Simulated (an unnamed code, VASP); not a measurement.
# HfO2 in two plane-wave programs, part 2 of 2

Aim: how closely do two programs agree when they are given the same cell, functional and k mesh? The cell is taken from a series of runs on this material, whose earlier steps may have relaxed, scaled, displaced or heated it; both programs get it as it stands.

VASP 6.6.1 and the unnamed code.

So far: The starting structure; VASP: zone-centre phonons, PBE, pair 1.

### 3. The unnamed code: zone-centre phonons, PBE, pair 1

Level of this step: the unnamed code beside VASP: Kohn-Sham DFT, plane waves, PBE (unnamed code).

The unnamed code runs on its PAW soft_1 files.

The same cell, functional and mesh now go to the unnamed code, which takes its cutoff from its data sets.

The input, input.yaml:

```yaml
crystal:
  lattice:
    - [3.1493265394, 0.0, 0.0]
    - [-1.5746632697, 2.727396788, 0.0]
    - [0.0, 0.0, 28.7]
  atoms:
    - { symbol: Hf, position: [0.3333333333, 0.6666666667, 0.3484320557] }
    - { symbol: O, position: [0.6666666667, 0.3333333333, 0.3888785203] }
    - { symbol: O, position: [0.6666666667, 0.3333333333, 0.3079855911] }
  periodic: [true, true, false]
kpoints:
  mp_grid: { grid: [12, 12, 1] }
hamiltonian:
  xc: pbe
  pseudopotentials: { kind: paw, paw: { folder: soft_1 } }
scf:
  occupations: { method: fixed }
output:
  eigenvalues: true
phonons:
  method: dfpt
```

Command:

```sh
dft run input.yaml --threads 4 --pin off --max-ram 16384MiB --backend cpu --events-out ev --progress --plain --runs-dir out
```

Numbers of over 12 decimals in the logs are rounded to 6 here.

The program printed:

```text
Warning: crystal.symmetry: narrowed to the stabiliser of the run's FFT grids — unitary ops 12 → 6. A phonons.method: dfpt run fills in the rows of the dynamical matrix that it does not solve by its symmetry operations, which is exact only for operations that map its FFT grids onto themselves: filled in by any other, the frequencies could depend on the order in which like atoms are typed, or, by more than the grids' own error, on where the crystal sits among the grids' points. Excluded: 6 operations. The run can therefore solve more perturbations, solve them on more k-points, or both, and cost more. [rest of the remark cut]
Engine: dft, aarch64-unknown-linux-gnu
Pseudopotentials: kind: paw
Pseudopotential: Hf, paw, valence charge 26, recommended cutoff 420 eV (normal), soft_1/Hf.paw
Pseudopotential: O, paw, valence charge 6, recommended cutoff 420 eV (normal), soft_1/O.paw
Functional definition: PBE
  parameter kappa = 0.804
  parameter beta = 0.066725
  exchange = pbe_x(kappa = kappa, mu = beta*pi^2/3)
  correlation = pbe_c(beta = beta)
Crystal: 3 atoms, lattice volume = 246.518 Å³
Basis set: ecut = 420 eV, 4799 PW (Γ), exchange–correlation on 48×48×384 points (8 copies of the dense FFT grid, shifted against one another)
Bands: 23, of which v1, the nominal top of the filled ones, is band 19 counted from 1 (18 counted from 0)
Symmetry: 12 space group operations
k-points: 43 of 144 (irreducible under 2 space group operations, time reversal used)
Non-local potential: Hf, projectors of the file, l = 0: 3, l = 1: 2, l = 2: 2, l = 3: 3
Non-local potential: O, projectors of the file, l = 0: 2, l = 1: 2, l = 2: 1
PAW form: soft (Blöchl's): semilocal exchange-correlation on the pseudo side does not see the compensation charge
PAW one-centre angular grid: Hf, 590 points (default); XC on 64 Gauss nodes
PAW one-centre angular grid: O, 110 points (default); XC on 64 Gauss nodes
Initial density: superposition of atomic densities (neutral atoms: chi_scale 0, normalization atom)
Initial wavefunctions: pseudopotential atomic-orbital guess
Functional: x = pbe(κ = 0.804, μ = 0.219515), c = pbe(β = 0.066725)
SCF iter   1: F=—  HF=-16864.306856 eV  |F-HF|=—  |Δ(HF+E_count)|=         —  Δρ=7.49e-2  dr2=1.61e1  ethr=3.10e-3  ⟨swp⟩=7.0  Hψ=5317  notcnv=0  defer=73
preconditioner: auto → Resta (q_TF=auto, 1.998 Å⁻¹)  ε∞=1.6  [insulator: Δε(μ)=5.419 eV  Ē_g=17.645 eV  n_scr=18 (ndim 8)  ℏωp=14.2 eV  f_vac=0.806  ε∞_Penn≈1.6  vacuum switching on, ρ_ref=2.3e-2 e/Å³]
SCF iter   2: F=—  HF=-16861.575521 eV  |F-HF|=—  |Δ(HF+E_count)|=    2.73e0  Δρ=5.90e-2  dr2=6.60e0  ethr=3.10e-3  ⟨swp⟩=5.4  Hψ=3699  notcnv=0  defer=65
SCF iter   3: F=—  HF=-16860.257476 eV  |F-HF|=—  |Δ(HF+E_count)|=    1.32e0  Δρ=1.23e-2  dr2=3.36e-1  ethr=3.10e-3  ⟨swp⟩=4.2  Hψ=2859  notcnv=0  defer=79
SCF iter   4: F=—  HF=-16860.228725 eV  |F-HF|=—  |Δ(HF+E_count)|=   2.88e-2  Δρ=5.41e-3  dr2=9.86e-2  ethr=8.85e-4  ⟨swp⟩=3.8  Hψ=2730  notcnv=0  defer=86
SCF iter   5: F=—  HF=-16860.200028 eV  |F-HF|=—  |Δ(HF+E_count)|=   2.87e-2  Δρ=2.21e-3  dr2=2.08e-2  ethr=2.59e-4  ⟨swp⟩=3.2  Hψ=2235  notcnv=0  defer=86
SCF iter   6: F=—  HF=-16860.195250 eV  |F-HF|=—  |Δ(HF+E_count)|=   4.78e-3  Δρ=4.82e-4  dr2=8.38e-4  ethr=5.46e-5  ⟨swp⟩=3.2  Hψ=1988  notcnv=0  defer=86
SCF iter   7: F=—  HF=-16860.195172 eV  |F-HF|=—  |Δ(HF+E_count)|=   7.77e-5  Δρ=1.16e-4  dr2=1.44e-5  ethr=2.20e-6  ⟨swp⟩=3.3  Hψ=2374  notcnv=0  defer=86
SCF iter   8: F=—  HF=-16860.195188 eV  |F-HF|=—  |Δ(HF+E_count)|=   1.59e-5  Δρ=5.60e-5  dr2=1.56e-5  ethr=3.78e-8  ⟨swp⟩=3.6  Hψ=2494  notcnv=0  defer=86
SCF iter   9: F=—  HF=-16860.195190 eV  |F-HF|=—  |Δ(HF+E_count)|=   2.00e-6  Δρ=1.80e-5  dr2=1.28e-6  ethr=3.78e-8  ⟨swp⟩=2.2  Hψ=1262  notcnv=0  defer=85
SCF iter  10: F=—  HF=-16860.195188 eV  |F-HF|=—  |Δ(HF+E_count)|=   2.36e-6  Δρ=2.07e-6  dr2=6.48e-9  ethr=3.36e-9  ⟨swp⟩=3.0  Hψ=2063  notcnv=0  defer=84
SCF iter  11: F=—  HF=-16860.195188 eV  |F-HF|=—  |Δ(HF+E_count)|=   2.41e-9  Δρ=7.94e-7  dr2=1.95e-9  ethr=1.71e-11  ⟨swp⟩=4.1  Hψ=2853  notcnv=0  defer=84
SCF iter  12: F=—  HF=-16860.195188 eV  |F-HF|=—  |Δ(HF+E_count)|=  5.28e-10  Δρ=2.68e-7  dr2=1.66e-10  ethr=5.14e-12  ⟨swp⟩=2.5  Hψ=1660  notcnv=0  defer=84
SCF iter  13: F=-16860.195188 eV  HF=-16860.195188 eV  |F-HF|=1.82e-11  |Δ(HF+E_count)|=  2.55e-11  Δρ=5.77e-8  dr2=6.73e-12  ethr=1.00e-12  ⟨swp⟩=17.9  Hψ=9754  notcnv=0
SCF 1 converged in 13 iterations: F = -16860.195188 eV  dr2 = 6.73e-12
  greatest PAW one-centre occupation: 0.999 electrons in one spin orbital (limit 2), on the Hf atom at site 0 (counted from 0), in its partial waves of l = 0
DFPT response loops at Γ: preconditioner auto → none (the input reference at scf.mixing.eps_inf says where Resta's filter doesn't serve); β = 0.50; Broyden in place of MSR1
SCF converged after 13 iterations
Free energy (F): -16860.195188 eV
Harris-Foulkes:  -16860.195188 eV  (|F-HF|=1.82e-11)
Internal energy: -16860.195188 eV  (E = F + TS)
E sigma→0 (E₀):  -16860.195188 eV
Fermi energy:    -8.055160 eV
--- Per-component energies (eV) ---
  E_band       = -859.446477
  E_kinetic    = 739.942380
  E_local      = -102310.382936  (includes V_loc(G=0)·N_el)
  E_nonlocal   = 166.934516
  E_hartree    = 50563.682343
  E_xc         = -408.672303
  E_vxc        = -436.068968  (∫ρ·V_xc dr)
  E_paw        = -8023.486448  (= ΣΔE_a)
  E_vpaw       = -147.237609  (= ΣTr[D̂ρ^β])
  E_aug_tail   = 0.001621  (compensation charges beyond the density's cutoff)
  E_ewald      = 42411.785640
  E_smearing   = -0.000000  (= −TS)
  E_closure    = -0.000000  (closes the sum)
  Σ components = -16860.195188   (vs F -16860.195188, Δ=0.00e0)
--- Band table (eV; the first three rows and the last of 43) ---
  k-point 0: bands = [... 15 lower, -11.2047, -9.8318, -9.8318, -8.2407, -4.5942, -2.9385, -2.0718, -2.0718]
  k-point 1: bands = [... 15 lower, -11.1061, -9.9273, -9.9187, -8.1885, -4.4359, -3.1108, -2.0384, -1.7993]
  k-point 2: bands = [... 15 lower, -10.8365, -10.1570, -10.1432, -8.1058, -4.7227, -2.5205, -2.1103, -1.9234]
  k-point 42: bands = [... 15 lower, -11.0866, -10.1559, -9.8377, -8.1554, -6.0817, -2.5322, -1.2902, -0.3433]
--- Phonons (Γ-DFPT): 6 representative perturbations + reference, on 43 of 144 k-points (Σ response iterations 28) ---
  ASR residual: 2.740e-5 → 0.000e0 eV/Å²; symmetrization residual: 3.942e-6 eV/Å²
  The last average, over the group as it would stand without the narrowing to the FFT grids, took up to 1.382e-6 eV/Å² of the zone centre's force constants
  ASR residual per site (eV/Å²): 2.49e-5 1.66e-5 2.74e-5
  Γ frequencies (cm⁻¹): -211.02 -211.02 0.00 0.00 0.00 348.15 348.15 525.78 680.80
  non-analytic LO–TO correction: not included (Born effective charges unavailable; polar crystals: no LO–TO splitting at Γ)
```

The job ended after 49 s (4 threads of Arm Neoverse V2, shared host; peak memory 1.1 GiB).

### 4. Side by side

Known differences besides the potentials themselves: fixed occupations in the unnamed code, narrow Gaussian smearing in VASP; the unnamed code cuts the interaction across the vacuum, VASP repeats the sheet without a dipole correction; the data sets hold 38 valence electrons in the unnamed code (on its PAW soft_1 files) and 22 in VASP; the cutoff is 420 eV in the unnamed code and 600 eV in VASP. Total energies have different zeros and are not compared.

Compared:

```
                                                   quantity  unnamed   VASP  difference
optical mode 1 to 2 (imaginary, printed as negative) (cm⁻¹)  -211.0  -217.6        +6.6
                                 optical mode 3 to 4 (cm⁻¹)   348.1   342.2     +1.73 %
                                      optical mode 5 (cm⁻¹)   525.8   517.7     +1.56 %
                                      optical mode 6 (cm⁻¹)   680.8   679.0     +0.27 %
```

Modes are paired by rising frequency, not by their patterns, so a pair may set unlike modes beside each other; they are those without the splitting of longitudinal modes. Where the cell holds vacuum, a pressure given here is an average over it and none of the material.

### 5. VASP: zone-centre phonons, PBE, pair 2

Second derivatives magnify differences that forces hide, and they need a tight electronic threshold.

The input, INCAR:

```
SYSTEM = HfO2
PREC = Accurate
ENCUT = 600
EDIFF = 1E-08
NELM = 120
ISMEAR = 0
SIGMA = 0.01
LREAL = .FALSE.
ALGO = Normal
GGA = PE
NBANDS = 17
LASPH = .TRUE.
LORBIT = 11
LWAVE = .FALSE.
LCHARG = .FALSE.
ISIF = 2
IBRION = 8
GGA_COMPAT = .FALSE.
EFERMI = MIDGAP
NELMDL = -8
KPAR = 2
```

The input, POSCAR:

```
HfO2
1.0
    3.1805079903      0.0000000000      0.0000000000
   -1.5902539951      2.7003928594      0.0000000000
    0.0000000000      0.0000000000     28.7000000000
Hf O
1 2
Direct
    0.3330536546      0.6661073092      0.3484320557
    0.6668065060      0.3336130120      0.3888800442
    0.6668065060      0.3336130120      0.3079840671
```

The input, KPOINTS:

```
Automatic mesh
0
Gamma
12 12 1
0 0 0
```

PAW data sets: Hf_pv and O (PBE family, release 64).

Command:

```sh
mpirun -np 2 vasp_std
```

The program printed:

```text
[... set-up lines as in an earlier step ...]
 entering main loop
       N       E                     dE             d eps       ncg     rms          rms(c)
DAV:   1     0.149955735759E+03    0.14996E+03   -0.10827E+04  1806   0.107E+03
DAV:   2    -0.125327728180E+02   -0.16249E+03   -0.15630E+03  2041   0.222E+02
DAV:   3    -0.334207709640E+02   -0.20888E+02   -0.20811E+02  1770   0.835E+01
DAV:   4    -0.338054666484E+02   -0.38470E+00   -0.38345E+00  2231   0.123E+01
[...]
DAV:  27    -0.281200666264E+02   -0.40286E-07    0.24100E-10  1496   0.629E-05    0.220E-05
DAV:  28    -0.281200666438E+02   -0.17375E-07    0.36515E-10  1015   0.355E-05    0.162E-05
DAV:  29    -0.281200666531E+02   -0.93492E-08    0.38975E-10  1129   0.303E-05
   1 F= -.28120067E+02 E0= -.28120067E+02  d E =0.000000E+00
 Linear response reoptimize wavefunctions to high precision
DAV:   1    -0.281200666587E+02   -0.55943E-08    0.41977E-10  1415   0.225E-05
DAV:   2    -0.281200666587E+02    0.45475E-10    0.43338E-10   998   0.333E-06
 Linear response DOF=           6
 Linear response progress:
[...]
RMM:  15    -0.360712139044E+00    0.13277E-07    0.10223E-08  2667   0.326E-05    0.830E-06
RMM:  16    -0.360712153181E+00   -0.14137E-07    0.12564E-08  2822   0.426E-05    0.108E-05
RMM:  17    -0.360712149484E+00    0.36972E-08    0.65130E-09  2428   0.271E-05    0.564E-06
 first order change of Fermi-energy   0.10314E-01
 force on displaced ion       2 direction 2 :  -0.000  -1.605  -0.370
 Linear response progress:
  Degree of freedom:   6/  6
       N       E                     dE             d eps       ncg     rms          rms(c)
RMM:   1    -0.406940213322E+00   -0.40694E+00    0.26974E-01  3173   0.371E+00
RMM:   2    -0.399373864016E+00    0.75663E-02   -0.82986E-03  2153   0.604E-01    0.597E-01
RMM:   3    -0.399912238670E+00   -0.53837E-03   -0.14338E-03  2307   0.218E-01    0.434E-01
RMM:   4    -0.401495633501E+00   -0.15834E-02   -0.20670E-03  2442   0.253E-01    0.109E-01
[...]
RMM:  20    -0.400741712143E+00    0.10734E-07    0.92482E-09  2585   0.390E-05    0.183E-06
RMM:  21    -0.400741700628E+00    0.11514E-07   -0.55887E-09  2559   0.385E-05    0.125E-06
RMM:  22    -0.400741694044E+00    0.65843E-08   -0.11103E-08  2536   0.305E-05    0.991E-07
 first order change of Fermi-energy  -0.24784E+01
 force on displaced ion       2 direction 3 :  -0.000  -0.337 -20.251
 Linear response finished
```

Hardware: 2 MPI ranks of Intel Xeon Platinum 8488C (Sapphire Rapids), shared host.

Parts of OUTCAR (step 5):

```text
  Total       -2.2526477     -1.3680651     -0.4350309     -0.0000000      0.0000000      0.0000000
  in kB      -14.6419366     -8.8922570     -2.8276481     -0.0000000      0.0000000      0.0000000
  external PRESSURE =      -8.7872806 kB  Pullay stress =       0.0000000 kB

 POSITION                                       TOTAL-FORCE (eV/Angst)
 -----------------------------------------------------------------------------------
      0.00000      1.79875     10.00000         0.000000      0.007289      0.000000
      1.59025      0.90089     11.16086        -0.000000     -0.003644     -0.151682
      1.59025      0.90089      8.83914        -0.000000     -0.003644      0.151682
 -----------------------------------------------------------------------------------
    total drift:                                0.000000      0.000041     -0.000112

[... 2 further parts left out ...]
```

### 6. The unnamed code: zone-centre phonons, PBE, pair 2

The same cell, functional and mesh now go to the unnamed code, which takes its cutoff from its data sets.

The cell is taken from a series of runs on this material, whose earlier steps may have relaxed, scaled, displaced or heated it; both programs get it as it stands.

input.yaml, the sections that differ from step 3:

```yaml
crystal:
  lattice:
    - [3.1805079903, 0.0, 0.0]
    - [-1.5902539951, 2.7003928594, 0.0]
    - [0.0, 0.0, 28.7]
  atoms:
    - { symbol: Hf, position: [0.3330536546, 0.6661073092, 0.3484320557] }
    - { symbol: O, position: [0.666806506, 0.333613012, 0.3888800443] }
    - { symbol: O, position: [0.666806506, 0.333613012, 0.3079840672] }
  periodic: [true, true, false]
# kpoints, hamiltonian, scf, output, phonons: as in step 3
```

Command:

```sh
dft run input.yaml --threads 4 --pin off --max-ram 16384MiB --backend cpu --events-out ev --progress --plain --runs-dir out
```

The program printed:

```text
[...]
Crystal: 3 atoms, lattice volume = 246.493 Å³
Basis set: ecut = 420 eV, 4787 PW (Γ), exchange–correlation on 48×48×384 points (8 copies of the dense FFT grid, shifted against one another)
Bands: 23, of which v1, the nominal top of the filled ones, is band 19 counted from 1 (18 counted from 0)
Symmetry: 4 space group operations
[...]
k-point 2: bands = [... 15 lower, -10.8968, -10.1802, -10.1439, -8.1028, -4.7112, -2.4807, -2.1080, -2.0374]
  k-point 42: bands = [... 15 lower, -11.0811, -10.1740, -9.7943, -8.1685, -6.0768, -2.5979, -1.2374, -0.3664]
[...]
ASR residual: 1.062e-4 → 0.000e0 eV/Å²; symmetrization residual: 5.962e-6 eV/Å²
[...]
ASR residual per site (eV/Å²): 9.95e-6 1.06e-4 8.49e-5
  Γ frequencies (cm⁻¹): -212.60 -209.42 0.00 0.00 0.00 345.71 350.47 526.02 680.84
[...]
[key lines of the parts left out:]
SCF converged after 12 iterations
Free energy (F): -16860.190839 eV
Fermi energy:    -8.051297 eV
```

It took 68 s on 4 threads of Arm Neoverse V2, shared host; peak memory 1.1 GiB.

### 7. Differences

What differs besides the data sets and the points named for the pairs above, as far as they apply: the data sets hold 38 valence electrons in the unnamed code (on its PAW soft_1 files) and 22 in VASP. Total energies have different zeros and are not compared.

Compared:

```
                                              quantity  unnamed   VASP  difference
optical mode 1 (imaginary, printed as negative) (cm⁻¹)  -212.6  -218.9        +6.3
optical mode 2 (imaginary, printed as negative) (cm⁻¹)  -209.4  -215.9        +6.5
                                 optical mode 3 (cm⁻¹)   345.7   339.8     +1.73 %
                                 optical mode 4 (cm⁻¹)   350.5   344.9     +1.60 %
                                 optical mode 5 (cm⁻¹)   526.0   518.0     +1.55 %
                                 optical mode 6 (cm⁻¹)   680.8   679.0     +0.27 %
```

Modes are paired by rising frequency, not by their patterns, so a pair may set unlike modes beside each other; they are those without the splitting of longitudinal modes. Where the cell holds vacuum, a pressure given here is an average over it and none of the material.

### 8. Summary of results

```yaml
r_m_s_difference_of_the_optical_zone_centre_modes_each_program_s_sorted_by_frequency_zone_centre_phonons_pbe_pair_1: 6.1 cm⁻¹
difference_in_optical_mode_3_to_4_zone_centre_phonons_pbe_pair_1: +1.7 %
r_m_s_difference_of_the_optical_zone_centre_modes_each_program_s_sorted_by_frequency_zone_centre_phonons_pbe_pair_2: 6.0 cm⁻¹
difference_in_optical_mode_3_zone_centre_phonons_pbe_pair_2: +1.7 %
```

In words: The r.m.s. difference of the optical zone-centre modes, each program's sorted by frequency is 6.1 cm⁻¹ (zone-centre phonons, PBE, pair 1). The data sets hold unlike numbers of valence electrons (38 in the unnamed code and 22 in VASP), so part of the differences may come from the potentials. Among the rows given in per cent, the largest difference of the zone-centre phonons, PBE, pair 1 pair is in optical mode 3 to 4, +1.7 %. Among the rows given in per cent, the largest difference of the zone-centre phonons, PBE, pair 2 pair is in optical mode 3, +1.7 %. How closely two codes agree says nothing of how well the functional describes the real material.

[Lines on the potential files, build, host, timing and source positions are cut from VASP's logs without a mark.]

[Logs are printed without paths, hosts, clocks, repeated set-up lines and the standing remarks that a program may print on its own settings, such as how far it seeks lower states.]

[Hosts, paths, dates, database ids (printed as entryN), source tags and the programs' standing remarks are cut or masked in the printed files.]

[VASP runs that did not converge can be left out without a line of their own.]
